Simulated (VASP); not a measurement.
Here is a VASP 6.6.1 calculation.

The input INCAR:

```
SYSTEM = SnClF
PREC = Accurate ; ENCUT = 520
EDIFF = 1E-7 ; ISMEAR = 0
SIGMA = 0.01 ; LREAL = .False.
LASPH = .True. ; NELM = 80
ALGO = Normal ; ISIF = 2
LWAVE = .False. ; LCHARG = .False.
GGA = PE ; NBANDS = 21
```

KPOINTS

```
Automatic mesh
0
Gamma
  1 1 1
  0 0 0
```

File POSCAR:

```
SnClF
1.0
   12.0000000000      0.0000000000      0.0000000000
    0.0000000000     12.0000000000      0.0000000000
    0.0000000000      0.0000000000     11.0000000000
F Sn Cl
1 1 1
Direct
    0.3925875000      0.5323375000      0.4446863600
    0.5220791700      0.5885875000      0.5296954500
    0.6095791700      0.4149125000      0.5614954500
```

Potentials or basis: VASP PAW PBE potentials, release 64 (F, Sn_d, Cl).

Launch:

```console
$ cat potpaw_PBE.64/F/POTCAR potpaw_PBE.64/Sn_d/POTCAR potpaw_PBE.64/Cl/POTCAR > POTCAR
$ mpirun -np 1 vasp_gam > vasp.out
```

Question: What does it give for the gap between the frontier levels?

Answer: 3.53 eV.

Question: Estimate the largest force.

Answer: 0.833 eV/Å.

Forces in eV/Å, atoms in the order of the input:
```
F   -0.648 -0.274 -0.392
Sn   0.486  0.587  0.337
Cl   0.162 -0.313  0.056
```

Caveat: spin-orbit coupling is left out, which moves the levels of the heavy elements. A hybrid or GW would open this gap; PBE tends to underestimate it.

Timing: the PBE single point behind this (3 atoms in its input) took 2.2 min of wall time on one MPI rank of Intel Xeon Platinum 8559C (Emerald Rapids). The host was shared with other jobs, which can slow a run.
